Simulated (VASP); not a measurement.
Here is the system:

```
MgB2
1.0
    1.54107    -2.66921     0.00000
    1.54107     2.66921     0.00000
    0.00000     0.00000     3.50313
Mg B
1 2
Direct
  0.00000   0.00000   0.00000
  0.33333   0.66667   0.50000
  0.65730   0.34270   0.50000
```

Level of theory: PBE GGA, VASP's PBE PAW potentials (set 64) (plane waves; VASP). Run with 600 eV cut-off, 10×10×8 Γ-centred mesh, first-order Methfessel-Paxton smearing of 0.10 eV, potentials Mg B.

### Question
Give the force on each atom (eV/Å).

### Answer

```json
[
 {"atom": "Mg1", "Fx": "0.000", "Fy": "0.114", "Fz": "0.000"},
 {"atom": "B2", "Fx": "0.000", "Fy": "0.277", "Fz": "0.000"},
 {"atom": "B3", "Fx": "0.000", "Fy": "-0.390", "Fz": "0.000"}
]
```

### Question
Give the stress tensor in GPa (positive for a compressed cell).

### Answer

```
-1.13   0.00   0.00
 0.00   0.33   0.00
 0.00   0.00   0.59
```
The pressure is its mean diagonal, -0.07 GPa.

The compound is MgB2 in the AlB2 type structure. This cell was strained or had an atom moved on purpose.
